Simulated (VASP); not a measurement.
Set up this calculation in VASP 6.6.1, as the native input.

```
Task                   : relaxation of cell and atoms
Functional             : PBE
Potentials or basis    : VASP PAW PBE potentials, release 64 (Sc_sv, In_d, Te, Se)
Cutoff                 : 520 eV
k mesh                 : 10 × 10 × 10
Occupations            : gaussian, width 0.1 eV
Spin                   : no spin polarisation
Further INCAR settings : ALGO = Normal; EDIFF = 1e-07; IBRION = 2; POTIM = 0.3; EDIFFG = -0.005; NSW = 60; ISIF = 3
```

The structure of ScInTeSe lies in POSCAR:

```
ScInTeSe                                
1.0
    2.0437668613      1.1799693459      7.8777214281
   -2.0437668613      1.1799693459      7.8777214281
    0.0000000000     -2.3599387018      7.8777214281
  Sc              In              Te              Se            
     1     1     1     1
Direct
     0.9972009563102798    0.9972009563102798    0.9972009563102817
     0.5055131106532040    0.5055131106532040    0.5055131106532043
     0.7389030189890650    0.7389030189890650    0.7389030189890627
     0.2703696540474558    0.2703696540474558    0.2703696540474560
```

The cell was built by a generator and needn't be a form met in nature.

The input as run:

INCAR

```
SYSTEM = ScInTeSe
PREC = Accurate ; ENCUT = 520
EDIFF = 1E-7 ; ISMEAR = 0
SIGMA = 0.1 ; LREAL = .False.
LASPH = .True. ; NELM = 120
ALGO = Normal ; ISIF = 3
LWAVE = .False. ; LCHARG = .False.
GGA = PE ; IBRION = 2
NSW = 60 ; EDIFFG = -0.005
POTIM = 0.3 ; KPAR = 8
```

KPOINTS

```
Automatic mesh
0
Gamma
  10 10 10
  0 0 0
```

Potentials or basis: VASP PAW PBE potentials, release 64 (Sc_sv, In_d, Te, Se).

Run with:

```console
$ cat potpaw_PBE.64/Sc_sv/POTCAR potpaw_PBE.64/In_d/POTCAR potpaw_PBE.64/Te/POTCAR potpaw_PBE.64/Se/POTCAR > POTCAR
$ mpirun -np 8 vasp_std > vasp.out
```

Results of the run:

- Relaxed volume: 28.51 Å³/atom
- Relaxed cell: a = 8.224 Å, b = 8.224 Å, c = 8.224 Å, α = 28.79°, β = 28.79°, γ = 28.79°
- Space group after relaxing (to 0.05 Å): R3m (No. 160)
- Energy gained by relaxing: 0.0 meV/atom
- Ionic steps: 2
- Pressure after relaxing: 0.0 GPa
- Largest force after relaxing: 0.004 eV/Å
- Band gap on the k mesh: none (metal or under the smearing width)

Wall time 4.7 min on 8 MPI ranks on Intel(R) Xeon(R) Platinum 8488C (Sapphire Rapids), with other jobs on the host, peak memory 0.89 GiB a rank.
